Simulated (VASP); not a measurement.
# BHF₂: self-consistent run

BHF₂, molecule in box, 4 atoms in the cell. RevPBE; PAW potentials F, B, H (PBE set).

What the run is for: forces.

## Input

INCAR:
```
GGA = RE ; ISMEAR = 0
SIGMA = 0.03 ; LWAVE = F
LCHARG = F ; ISIF = 0
PREC = Accurate ; LASPH = T
LREAL = F ; ALGO = Normal
EDIFF = 1E-6 ; NELM = 120
GGA_COMPAT = F ; ENCUT = 720
EFERMI = MIDGAP ; NELMDL = -8
```

KPOINTS:
```
k-points
0
Gamma
  1 1 1
```

POSCAR:
```
BHF2
1.0
   12.0000000000      0.0000000000      0.0000000000
    0.0000000000     11.0000000000      0.0000000000
    0.0000000000      0.0000000000     11.0000000000
F B H
2 1 1
Direct
    0.5948208300      0.5628045500      0.4548863600
    0.4073458300      0.5693318200      0.4478863600
    0.4984708300      0.5184500000      0.4900772700
    0.4938791700      0.4344863600      0.5655681800
```

Commands:
```
cat potpaw_PBE.64/F/POTCAR potpaw_PBE.64/B/POTCAR potpaw_PBE.64/H/POTCAR > POTCAR
mpirun -np 1 vasp_gam > vasp.out
```

## Result

- Gap on the mesh (eV): 7.600
- Fermi level (eV): -5.065

Levels at the zone centre (eV from the valence top there):

| 1 | 2 | 3 |
|---|---|---|
| -1.119 | 0.000 | 7.600 |

The largest force is 1.879 eV/A.

VASP 6.6.1 took 215 s on 1 core (Intel Xeon Platinum 8259CL @ 2.50GHz (Skylake/Cascade Lake)), a shared host.
